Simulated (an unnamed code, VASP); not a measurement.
# In2O in two plane-wave programs

Wanted: the spread between two codes on one cell, functional and k mesh. The cell is generated by rule, not measured, and may not be a known phase. The cell is taken from a series of runs on this material, whose earlier steps may have relaxed, scaled, displaced or heated it; both programs get it as it stands.

Method: plane waves, with VASP 6.6.1 beside it; PBEsol, in the unnamed code.

The structure was built from a prototype and need not be the compound's stable phase.

**1. The structure**

Symmetry: P4_122, No. 91, tetragonal system. The conventional cell has a = 5.024 Å, b = 5.024 Å, c = 10.048 Å, α = 90.00°, β = 90.00°, γ = 90.00°. Nearest to O lie 4 In at 1.95 to 2.47 Å. In has 2 O at 1.95 Å nearest. Nearest to In lie 2 O at 2.47 Å. Farther neighbours and most contacts between anions are not listed.

Coordinates:

```cif
data_structure
_symmetry_space_group_name_H-M 'P 1'
_symmetry_Int_Tables_number 1
_cell_length_a 5.0239
_cell_length_b 5.0239
_cell_length_c 10.0479
_cell_angle_alpha 90.000
_cell_angle_beta 90.000
_cell_angle_gamma 90.000
_cell_volume 253.61
loop_
_atom_site_label
_atom_site_type_symbol
_atom_site_fract_x
_atom_site_fract_y
_atom_site_fract_z
_atom_site_occupancy
O1 O 0.00000 0.08957 0.00000 1
O2 O 0.00000 0.91043 0.50000 1
O3 O 0.41043 0.50000 0.25000 1
O4 O 0.58957 0.50000 0.75000 1
In5 In 0.25333 0.24667 0.12500 1
In6 In 0.24667 0.25333 0.62500 1
In7 In 0.75333 0.74667 0.12500 1
In8 In 0.74667 0.75333 0.62500 1
In9 In 0.75333 0.25333 0.37500 1
In10 In 0.74667 0.24667 0.87500 1
In11 In 0.25333 0.75333 0.37500 1
In12 In 0.24667 0.74667 0.87500 1
```

**2. The unnamed code: single point, PBEsol, pair 1**

The unnamed code runs on its default PAW (the set named soft_2) files.

A single point takes one fixed geometry, so differences don't come from the geometry; what else differs is listed under the comparison.

input.yaml

```yaml
crystal:
  lattice:
    - [5.0239327562, 0.0, 0.0]
    - [0.0, 5.0239327562, 0.0]
    - [0.0, 0.0, 10.0478655124]
  atoms:
    - { symbol: O, position: [0.0, 0.0895712626, 0.0] }
    - { symbol: O, position: [0.0, -0.0895712626, 0.5] }
    - { symbol: O, position: [0.4104287374, 0.5, 0.25] }
    - { symbol: O, position: [0.5895712626, 0.5, 0.75] }
    - { symbol: In, position: [0.2533294062, 0.2466705938, 0.125] }
    - { symbol: In, position: [0.2466705938, 0.2533294062, 0.625] }
    - { symbol: In, position: [0.7533294062, 0.7466705938, 0.125] }
    - { symbol: In, position: [0.7466705938, 0.7533294062, 0.625] }
    - { symbol: In, position: [0.7533294062, 0.2533294062, 0.375] }
    - { symbol: In, position: [0.7466705938, 0.2466705938, 0.875] }
    - { symbol: In, position: [0.2533294062, 0.7533294062, 0.375] }
    - { symbol: In, position: [0.2466705938, 0.7466705938, 0.875] }
kpoints:
  mp_grid: { grid: [8, 8, 4] }
hamiltonian:
  xc: pbesol
scf:
  occupations: { method: methfessel_paxton, width: 0.2 }
output:
  forces: true
  stress: true
  eigenvalues: true
```

Command:

```bash
dft run input.yaml --threads 8 --pin off --max-ram 14336MiB --backend cpu --events-out ev --progress --plain --runs-dir out
```

Numbers of over 12 decimals in the logs are rounded to 6 here.

The program printed:

```text
Engine: dft, x86_64-unknown-linux-gnu
Pseudopotentials: kind: paw
Pseudopotential: O, paw, valence charge 6, recommended cutoff 420 eV (normal), O.paw
Pseudopotential: In, paw, valence charge 13, recommended cutoff 420 eV (normal), In.paw
Functional definition: PBEsol
  exchange = pbesol_x
  correlation = pbesol_c
Crystal: 12 atoms, lattice volume = 253.607 Å³
Basis set: ecut = 420 eV, 5013 PW (Γ), exchange–correlation on 72×72×144 points (8 copies of the dense FFT grid, shifted against one another)
Bands: 77, of which v1, the nominal top of the filled ones, is band 64 counted from 1 (63 counted from 0)
Symmetry: 8 space group operations
Space group: P4122 (ITA 91), of the structure as read, at distance tolerance 6.3e-5 Å
k-points: 45 of 256 (time reversal used)
Non-local potential: O, projectors of the file, l = 0: 2, l = 1: 2, l = 2: 1
Non-local potential: In, projectors of the file, l = 0: 2, l = 1: 2, l = 2: 2, l = 3: 2
PAW form: soft (Blöchl's): semilocal exchange-correlation on the pseudo side does not see the compensation charge
PAW frozen core: O, regenerated for the run's functional, and the local potential with it (the file was generated under x = pbe(κ = 0.804, μ = 0.219515), c = pbe(β = 0.066725))
PAW frozen core: In, regenerated for the run's functional, and the local potential with it (the file was generated under x = pbe(κ = 0.804, μ = 0.219515), c = pbe(β = 0.066725))
PAW one-centre angular grid: O, 110 points (default); XC on 64 Gauss nodes
PAW one-centre angular grid: In, 590 points (default); XC on 64 Gauss nodes
Initial density: superposition of atomic densities (neutral atoms: chi_scale 0, normalization atom), corrected by the library's trained network
Initial wavefunctions: pseudopotential atomic-orbital guess
Functional: x = pbesol(κ = 0.804, μ = 0.123457), c = pbesol(β = 0.046)
SCF iter   1: F=—  HF=-46440.008264 eV  |F-HF|=—  |Δ(HF+E_count)|=         —  Δρ=1.24e-2  dr2=3.49e-1  ethr=1.77e-3  ⟨swp⟩=6.8  Hψ=13109  notcnv=0
preconditioner: auto → Kerker (q_TF=auto, 2.434 Å⁻¹)  [metal: Δε(μ)=0.022 eV  Ē_g=14.207 eV  σ=0.200 eV  W_gap=0.09  n_scr=54 (ndim 8)  ℏωp=26.4 eV  f_vac=0.000  D(μ)=5.32/eV (n_scr^D=38)]
SCF iter   2: F=—  HF=-46439.937552 eV  |F-HF|=—  |Δ(HF+E_count)|=   7.07e-2  S|Δr|=    0.00e0  Δρ=4.50e-3  dr2=5.69e-2  ethr=2.73e-4  ⟨swp⟩=1.5  Hψ=4986  notcnv=0
SCF iter   3: F=—  HF=-46439.927994 eV  |F-HF|=—  |Δ(HF+E_count)|=   9.56e-3  S|Δr|=    0.00e0  Δρ=1.08e-3  dr2=3.31e-3  ethr=4.44e-5  ⟨swp⟩=2.4  Hψ=5402  notcnv=0
SCF iter   4: F=—  HF=-46439.927422 eV  |F-HF|=—  |Δ(HF+E_count)|=   5.72e-4  S|Δr|=    0.00e0  Δρ=3.58e-4  dr2=3.47e-4  ethr=2.58e-6  ⟨swp⟩=2.0  Hψ=4625  notcnv=0
SCF iter   5: F=—  HF=-46439.927357 eV  |F-HF|=—  |Δ(HF+E_count)|=   6.43e-5  S|Δr|=    0.00e0  Δρ=8.77e-5  dr2=1.51e-5  ethr=2.71e-7  ⟨swp⟩=2.0  Hψ=6152  notcnv=0
SCF iter   6: F=—  HF=-46439.927429 eV  |F-HF|=—  |Δ(HF+E_count)|=   7.13e-5  S|Δr|=    0.00e0  Δρ=2.96e-5  dr2=1.69e-6  ethr=1.18e-8  ⟨swp⟩=3.0  Hψ=6631  notcnv=0  defer=1
SCF iter   7: F=—  HF=-46439.927428 eV  |F-HF|=—  |Δ(HF+E_count)|=   2.92e-7  S|Δr|=    0.00e0  Δρ=5.88e-6  dr2=1.06e-7  ethr=1.32e-9  ⟨swp⟩=2.0  Hψ=6146  notcnv=0  defer=1
SCF iter   8: F=-46439.927428 eV  HF=-46439.927428 eV  |F-HF|=5.78e-9  |Δ(HF+E_count)|=   7.73e-9  S|Δr|=    0.00e0  Δρ=1.73e-6  dr2=8.43e-9  ethr=7.81e-11  ⟨swp⟩=9.8  Hψ=14294  notcnv=0
SCF 1 converged in 8 iterations: F = -46439.927428 eV  dr2 = 8.43e-9
  greatest PAW one-centre occupation: 0.986 electrons in one spin orbital (limit 2), on the In atom at site 6 (counted from 0), in its partial waves of l = 2
SCF converged after 8 iterations
Stability not checked: this state was not tested for a lower state beside it, because cold or Methfessel-Paxton smearing, or corrected tetrahedra, fill the levels in a way that the test cannot read (fill_not_monotonic; see scf.lower_state_search)
Free energy (F): -46439.927428 eV
Harris-Foulkes:  -46439.927428 eV  (|F-HF|=5.78e-9)
Internal energy: -46439.921485 eV  (E = F + TS)
E sigma→0 (E₀):  -46439.925942 eV
Entropy (-TS):   -0.005944 eV (-0.495 meV/atom)
Fermi energy:    8.892398 eV
--- Per-component energies (eV) ---
  E_band       = -333.921844
  E_kinetic    = 2642.207884
  E_local      = -10920.263068  (includes V_loc(G=0)·N_el)
  E_nonlocal   = 3147.157418
  E_hartree    = 4262.198973
  E_xc         = -1996.678242
  E_vxc        = -1168.999032  (∫ρ·V_xc dr)
  E_paw        = -33278.436968  (= ΣΔE_a)
  E_vpaw       = -2558.439966  (= ΣTr[D̂ρ^β])
  E_aug_tail   = 0.009759  (compensation charges beyond the density's cutoff)
  E_ewald      = -10298.145612
  E_core_change = 2.028372  (= ΣΔE_core)
  E_smearing   = -0.005944  (= −TS)
  E_closure    = -0.000000  (closes the sum)
  Σ components = -46439.927428   (vs F -46439.927428, Δ=0.00e0)
--- Forces (eV/Å), atoms counted from 1 ---
  atom   1  O     -0.00000000    -1.01896766     0.00000000
  atom   2  O     -0.00000000     1.01896766    -0.00000000
  atom   3  O      1.01896766     0.00000000     0.00000000
  atom   4  O     -1.01896766     0.00000000     0.00000000
  atom   5  In     0.76264233    -0.76264233    -0.00000000
  atom   6  In     0.13158664    -0.13158664     0.00000000
  atom   7  In    -0.13158664     0.13158664    -0.00000000
  atom   8  In    -0.76264233     0.76264233     0.00000000
  atom   9  In    -0.13158664    -0.13158664     0.00000000
  atom  10  In    -0.76264233    -0.76264233     0.00000000
  atom  11  In     0.76264233     0.76264233     0.00000000
  atom  12  In     0.13158664     0.13158664    -0.00000000
  max |Σ_I F_I| component: 5.55e-17 eV/Å
--- Stress (GPa, compression-positive) ---
        4.868171       0.000000       0.000000
        0.000000       4.868171       0.000000
        0.000000       0.000000       5.449156
  P = ⅓ Tr σ = 5.0618 GPa (50.618 kbar)
--- Band table (eV; the first three rows and the last of 45) ---
  k-point 0: bands = [... 60 lower, 7.2092, 8.5068, 8.6419, 8.6419, 9.7411, 10.4561, 10.4561, 11.2689, ... 9 higher]
  k-point 1: bands = [... 60 lower, 7.2248, 7.9459, 8.7416, 9.4033, 9.8090, 10.2333, 10.4622, 10.9575, ... 9 higher]
  k-point 2: bands = [... 60 lower, 7.4151, 7.4151, 9.3426, 9.3426, 9.9923, 9.9923, 10.6320, 10.6320, ... 9 higher]
  k-point 44: bands = [... 60 lower, 8.0831, 8.0831, 8.4247, 8.4247, 8.7384, 8.7384, 9.6119, 9.6119, ... 9 higher]
```

The job ended after 6.3 s (8 threads of Intel Xeon Platinum 8488C (Sapphire Rapids), shared host; peak memory 1.4 GiB).

The run ends at a pressure of 5.06 GPa, with forces up to 1.1 eV/Å.

**3. VASP: single point, PBEsol, pair 1**

The same cell, functional, mesh and smearing now go to VASP, with its own data sets.

Lines of VASP's logs that name or quote its potential files are left out.

INCAR

```
SYSTEM = In2O
PREC = Accurate
ENCUT = 600
EDIFF = 1E-06
NELM = 120
ISMEAR = 1
SIGMA = 0.2
LREAL = .FALSE.
ALGO = Normal
GGA = PS
NBANDS = 79
LORBIT = 11
LWAVE = .FALSE.
LCHARG = .FALSE.
ISIF = 2
LASPH = .TRUE.
GGA_COMPAT = .FALSE.
KPAR = 2
```

POSCAR

```
In2O
1.0
    5.0239327562      0.0000000000      0.0000000000
    0.0000000000      5.0239327562      0.0000000000
    0.0000000000      0.0000000000     10.0478655124
O In
4 8
Direct
    0.0000000000      0.0895712626      0.0000000000
    0.0000000000      0.9104287374      0.5000000000
    0.4104287374      0.5000000000      0.2500000000
    0.5895712626      0.5000000000      0.7500000000
    0.2533294062      0.2466705938      0.1250000000
    0.2466705938      0.2533294062      0.6250000000
    0.7533294062      0.7466705938      0.1250000000
    0.7466705938      0.7533294062      0.6250000000
    0.7533294062      0.2533294062      0.3750000000
    0.7466705938      0.2466705938      0.8750000000
    0.2533294062      0.7533294062      0.3750000000
    0.2466705938      0.7466705938      0.8750000000
```

KPOINTS

```
Automatic mesh
0
Gamma
8 8 4
0 0 0
```

Potentials, in the order of the species: O and In_d (PBE family, release 64).

Command:

```bash
mpirun -np 2 vasp_std
```

The program printed:

```text
[banner, memory and clock lines left out]
running    2 mpi-ranks, on    1 nodes
 distrk:  each k-point on    1 cores,    2 groups
 distr:  one band on    1 cores,    1 groups

 POSCAR found type information on POSCAR O In
 POSCAR found :  2 types and      12 ions
|                                                                             |
|               ----> ADVICE to this user running VASP <----                  |
|                                                                             |
|     You enforced a specific xc type in the INCAR file but a different       |
|     [... a line on the potential file left out ...]
|     I HOPE YOU KNOW WHAT YOU ARE DOING!                                     |
|                                                                             |

 LDA part: xc-table for (Slater+PW92), standard interpolation
 POSCAR, INCAR and KPOINTS ok, starting setup
 FFT: planning ... GRIDC
 FFT: planning ... GRID_SOFT
 FFT: planning ... GRID
 WAVECAR not read
 entering main loop
       N       E                     dE             d eps       ncg     rms          rms(c)
DAV:   1     0.175386911146E+04    0.17539E+04   -0.62599E+04  7170   0.242E+03
DAV:   2     0.326262320571E+03   -0.14276E+04   -0.13764E+04  7110   0.659E+02
DAV:   3    -0.987921784821E+01   -0.33614E+03   -0.31625E+03  7549   0.277E+02
DAV:   4    -0.561017716638E+02   -0.46223E+02   -0.44966E+02  9164   0.955E+01
DAV:   5    -0.574768563979E+02   -0.13751E+01   -0.13673E+01  8597   0.182E+01    0.222E+01
DAV:   6    -0.482775774550E+02    0.91993E+01   -0.39500E+01 10177   0.431E+01    0.228E+01
DAV:   7    -0.483864941826E+02   -0.10892E+00   -0.79852E+00  9164   0.134E+01    0.637E+00
DAV:   8    -0.482400311001E+02    0.14646E+00   -0.16911E+00 10428   0.508E+00    0.320E+00
DAV:   9    -0.481916360841E+02    0.48395E-01   -0.20901E-01  9308   0.399E+00    0.146E+00
DAV:  10    -0.481745282094E+02    0.17108E-01   -0.54572E-02  9068   0.151E+00    0.510E-01
DAV:  11    -0.481741636354E+02    0.36457E-03   -0.24475E-02 10692   0.682E-01    0.179E-01
DAV:  12    -0.481741214805E+02    0.42155E-04   -0.12160E-03  9812   0.223E-01    0.622E-02
DAV:  13    -0.481741216134E+02   -0.13292E-06   -0.81665E-05  8484   0.531E-02    0.310E-02
DAV:  14    -0.481741164625E+02    0.51509E-05   -0.14464E-05  8892   0.243E-02    0.139E-02
DAV:  15    -0.481741145975E+02    0.18650E-05   -0.99388E-06  7628   0.137E-02    0.394E-03
DAV:  16    -0.481741146658E+02   -0.68259E-07   -0.64984E-07  4511   0.600E-03
   1 F= -.48174115E+02 E0= -.48172205E+02  d E =-.572991E-02
```

OUTCAR, selected parts (step 3):

```text
ion  position               nearest neighbor table
   1  0.000  0.090  0.000-   5 1.95  10 1.95   7 2.47  12 2.47
   2  0.000  0.910  0.500-   8 1.95  11 1.95   9 2.47   6 2.47
   3  0.410  0.500  0.250-   5 1.95  11 1.95   9 2.47   7 2.47
   4  0.590  0.500  0.750-   8 1.95  10 1.95   6 2.47  12 2.47
   5  0.253  0.247  0.125-   1 1.95   3 1.95  10 3.53  11 3.53   7 3.55   7 3.55   7 3.55   7 3.55
                            12 3.55  12 3.55   9 3.55   9 3.55  10 3.58  11 3.58
   6  0.247  0.253  0.625-   2 2.47   4 2.47   9 3.53  12 3.53   8 3.55   8 3.55   8 3.55   8 3.55
                            11 3.55  10 3.55  10 3.55  11 3.55  12 3.58   9 3.58
   7  0.753  0.747  0.125-   1 2.47   3 2.47   9 3.53  12 3.53   5 3.55   5 3.55   5 3.55   5 3.55
                            10 3.55  10 3.55  11 3.55  11 3.55  12 3.58   9 3.58
   8  0.747  0.753  0.625-   2 1.95   4 1.95  10 3.53  11 3.53   6 3.55   6 3.55   6 3.55   6 3.55
                             9 3.55  12 3.55  12 3.55   9 3.55  10 3.58  11 3.58
   9  0.753  0.253  0.375-   2 2.47   3 2.47   6 3.53   7 3.53  11 3.55  11 3.55  11 3.55  11 3.55
                             8 3.55   5 3.55   5 3.55   8 3.55   7 3.58   6 3.58
  10  0.747  0.247  0.875-   1 1.95   4 1.95   5 3.53   8 3.53  12 3.55  12 3.55  12 3.55  12 3.55
                             6 3.55   6 3.55   7 3.55   7 3.55   5 3.58   8 3.58
  11  0.253  0.753  0.375-   2 1.95   3 1.95   5 3.53   8 3.53   9 3.55   9 3.55   9 3.55   9 3.55
                             6 3.55   7 3.55   7 3.55   6 3.55   5 3.58   8 3.58
  12  0.247  0.747  0.875-   1 2.47   4 2.47   6 3.53   7 3.53  10 3.55  10 3.55  10 3.55  10 3.55
                             8 3.55   8 3.55   5 3.55   5 3.55   7 3.58   6 3.58

  LATTYP: Found a simple tetragonal cell.
 ALAT       =     5.0239327562
 C/A-ratio  =     2.0000000000

 Subroutine GETGRP returns: Found  8 space group operations
 (whereof  2 operations were pure point group operations)

The static configuration has the point symmetry C_2 .
 The point group associated with its full space group is D_4 .

 Found     45 irreducible k-points:

   k-points           NKPTS =     45   k-points in BZ     NKDIM =     45   number of bands    NBANDS=     79

   dimension x,y,z NGX =    40 NGY =   40 NGZ =   80
   dimension x,y,z NGXF=    80 NGYF=   80 NGZF=  160

   ENCUT  =  600.0 eV  44.10 Ry    6.64 a.u.  10.03 10.03 20.07*2*pi/ulx,y,z

   NELECT =     128.0000    total number of electrons

 k-points in reciprocal lattice and weights: Automatic mesh
   0.00000000  0.00000000  0.00000000       0.004
   0.12500000  0.00000000  0.00000000       0.016
   0.25000000  0.00000000  0.00000000       0.016
   0.37500000  0.00000000  0.00000000       0.016
   0.50000000  0.00000000  0.00000000       0.008
   0.12500000  0.12500000  0.00000000       0.016
   0.25000000  0.12500000  0.00000000       0.031
   0.37500000  0.12500000  0.00000000       0.031
   0.50000000  0.12500000  0.00000000       0.016
[...]
0.50000000  0.37500000  0.50000000       0.016
   0.50000000  0.50000000  0.50000000       0.004

 average (electrostatic) potential at core
       1 -69.7071       2 -69.7071       3 -69.7071       4 -69.7071       5 -94.8756
       6 -94.4909       7 -94.4909       8 -94.8756       9 -94.4909      10 -94.8756
      11 -94.8756      12 -94.4909

 E-fermi :   6.2690

 k-point     1 :       0.0000    0.0000    0.0000
  band No.  band energies     occupation
    ...
     60       4.3422      2.00000
     61       4.5824      2.00000
     62       5.8869      2.02114
     63       6.0186      2.07070
     64       6.0186      2.07070
     65       7.1143     -0.00000
     66       7.8315     -0.00000
     67       7.8315     -0.00000
     68       8.6458     -0.00000
     69       9.0922     -0.00000
    ...

 k-point     2 :       0.1250    0.0000    0.0000
  band No.  band energies     occupation
    ...
     60       4.5176      2.00000
     61       4.7288      2.00000
     62       5.5251      2.00000
     63       5.7784      2.00285
     64       6.3263      0.53656
     65       7.2181     -0.00000
     66       7.6889     -0.00000
     67       7.7379     -0.00000
     68       8.3051     -0.00000
     69       8.5460     -0.00000
    ...

 k-point     3 :       0.2500    0.0000    0.0000
  band No.  band energies     occupation
    ...
     59       3.5857      2.00000
     60       4.8168      2.00000
     61       4.9733      2.00000
     62       5.1562      2.00000
     63       5.4160      2.00000
     64       6.5953     -0.04323
     65       7.3543     -0.00000
     66       7.5041     -0.00000
     67       7.6986     -0.00000
     68       8.0771     -0.00000
    ...

  Total        7.8429032      7.8429032      8.8503867      0.0000000      0.0000000     -0.0000000
  in kB       49.5479839     49.5479839     55.9128176      0.0000000      0.0000000     -0.0000000
  external PRESSURE =      51.6695951 kB  Pullay stress =       0.0000000 kB

  energy-cutoff  :      600.00
  volume of cell :      253.61
      direct lattice vectors                 reciprocal lattice vectors
     5.023932756  0.000000000  0.000000000     0.199047250  0.000000000  0.000000000
     0.000000000  5.023932756  0.000000000     0.000000000  0.199047250  0.000000000
     0.000000000  0.000000000 10.047865512     0.000000000  0.000000000  0.099523625

 POSITION                                       TOTAL-FORCE (eV/Angst)
 -----------------------------------------------------------------------------------
      0.00000      0.45000      0.00000         0.000000     -1.051122     -0.000000
      0.00000      4.57393      5.02393         0.000000      1.051122     -0.000000
      2.06197      2.51197      2.51197         1.051122     -0.000000     -0.000000
      2.96197      2.51197      7.53590        -1.051122     -0.000000     -0.000000
      1.27271      1.23926      1.25598         0.776608     -0.776608      0.000000
      1.23926      1.27271      6.27992         0.130265     -0.130265      0.000000
      3.78468      3.75122      1.25598        -0.130265      0.130265     -0.000000
      3.75122      3.78468      6.27992        -0.776608      0.776608      0.000000
      3.78468      1.27271      3.76795        -0.130265     -0.130265     -0.000000
      3.75122      1.23926      8.79188        -0.776608     -0.776608     -0.000000
      1.27271      3.78468      3.76795         0.776608      0.776608     -0.000000
      1.23926      3.75122      8.79188         0.130265      0.130265     -0.000000
 -----------------------------------------------------------------------------------
    total drift:                                0.000000     -0.000000     -0.000000

  FREE ENERGIE OF THE ION-ELECTRON SYSTEM (eV)
  ---------------------------------------------------
  free  energy   TOTEN  =       -48.1741146658 eV

  energy  without entropy=      -48.1683847555  energy(sigma->0) =      -48.17220470

 total charge
# of ion       s       p       d       tot
------------------------------------------
    1        1.588   3.421   0.000   5.009
    2        1.588   3.421   0.000   5.009
    3        1.588   3.421   0.000   5.009
    4        1.588   3.421   0.000   5.009
    5        0.830   0.665   9.984  11.478
    6        0.998   0.398   9.866  11.262
    7        0.998   0.398   9.866  11.262
    8        0.830   0.665   9.984  11.478
    9        0.998   0.398   9.866  11.262
   10        0.830   0.665   9.984  11.478
   11        0.830   0.665   9.984  11.478
   12        0.998   0.398   9.866  11.262
--------------------------------------------------
tot         13.660  17.935  79.400 110.995

[... 3 further parts left out ...]
```

The run ends at a pressure of 5.17 GPa, with forces up to 1.1 eV/Å.

[end of part 1 of 2]

[Lines on the potential files, build, host, timing and source positions are cut from VASP's logs without a mark.]

[Logs are printed without paths, hosts, clocks, repeated set-up lines and the standing remarks that a program may print on its own settings, such as how far it seeks lower states.]

[Hosts, paths, dates, database ids (printed as entryN), source tags and the programs' standing remarks are cut or masked in the printed files.]

[VASP runs that did not converge can be left out without a line of their own.]
